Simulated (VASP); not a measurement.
TaSn:

```
Ta Sn
1.0
     5.82256   -0.03182   -0.04476
    -2.93883    4.98315    0.07638
    -0.07465    0.10400    9.44344
Ta Sn
6 6
Direct
  0.48558 0.99577 0.98334
  0.50189 0.95953 0.49692
  0.51213 0.50079 0.00727
  0.50037 0.51157 0.50463
  0.00799 0.48453 0.99857
  0.97258 0.46724 0.49146
  0.33602 0.67912 0.24397
  0.32687 0.65233 0.73759
  0.66610 0.32359 0.25222
  0.69497 0.32756 0.75116
  0.00027 0.00714 0.99475
  0.97967 0.99846 0.46927
```

The cell was built by a generator and needn't be a form met in nature.

| Quantity | Value |
| --- | --- |
| Program | VASP 6.6.1 |
| Task | relaxation of cell and atoms |
| Functional | PBE |
| Potentials or basis | VASP PAW PBE potentials, release 64 (Ta_pv, Sn_d) |
| Cutoff | 520 eV |
| k mesh | 5 × 5 × 3 |
| Occupations | gaussian, width 0.15 eV |
| Spin | no spin polarisation |

At the start: pressure 5.9 GPa; volume 22.76 Å³/atom.

Where does the relaxation end?

Over 21 steps the energy falls by 135.1 meV/atom and the volume is 23.41 Å³/atom (+2.9 %); space group P6/mmm (No. 191, to 0.05 Å).

The path:
| step | energy change (eV) | largest force (eV/Å) | pressure (GPa) | volume (Å³) |
| --- | --- | --- | --- | --- |
| 1 | 0.0000 | 3.2489 | 5.91 | 273.07 |
| 2 | -0.5902 | 0.8023 | -8.85 | 307.48 |
| 3 | -0.9972 | 1.1734 | -4.19 | 292.76 |
| 4 | -1.4333 | 0.8395 | 1.31 | 278.50 |
| 5 | -1.4475 | 0.7344 | 0.37 | 280.50 |
| 6 | -1.5307 | 0.5751 | 0.07 | 280.79 |
| 7 | -1.5615 | 0.4452 | -0.16 | 281.06 |
| 8 | -1.5941 | 0.3036 | 0.30 | 280.14 |
| 9 | -1.5995 | 0.3008 | 0.52 | 279.68 |
| 10 | -1.6067 | 0.1951 | -0.85 | 282.82 |
| 11 | -1.6081 | 0.2192 | -0.43 | 281.89 |
| 12 | -1.6179 | 0.0926 | -0.14 | 281.15 |
| 13 | -1.6191 | 0.0861 | -0.19 | 280.85 |
| 14 | -1.6182 | 0.0353 | 0.61 | 279.49 |
| 15 | -1.6196 | 0.0641 | 0.20 | 280.32 |
| 16 | -1.6206 | 0.0500 | 0.05 | 280.64 |
| 17 | -1.6206 | 0.0473 | 0.06 | 280.61 |
| 18 | -1.6206 | 0.0461 | 0.11 | 280.62 |
| 19 | -1.6207 | 0.0163 | -0.22 | 281.18 |
| 20 | -1.6208 | 0.0378 | -0.07 | 280.95 |
| 21 | -1.6210 | 0.0175 | -0.04 | 280.92 |

Final structure:
```
Ta Sn
1.0
     5.79461   -0.00162   -0.00058
    -2.89854    5.01993    0.00185
     0.00064    0.00268    9.65897
Ta Sn
6 6
Direct
  0.49906 0.99287 0.99427
  0.49802 0.99158 0.49428
  0.49953 0.49326 0.99435
  0.49803 0.49124 0.49424
  0.99914 0.49324 0.99430
  0.99834 0.49162 0.49426
  0.33234 0.65966 0.24420
  0.33302 0.65841 0.74424
  0.66455 0.32574 0.24431
  0.66511 0.32493 0.74430
  0.99946 0.99359 0.99477
  0.99785 0.99146 0.49362
```

Time and hardware: the PBE cell relaxation behind this (12 atoms in its input) took 15 min on 4 MPI ranks of Intel Xeon 6975P-C (Granite Rapids). The command was `mpirun -np 4 vasp_std > vasp.out`. The host was shared with other jobs.
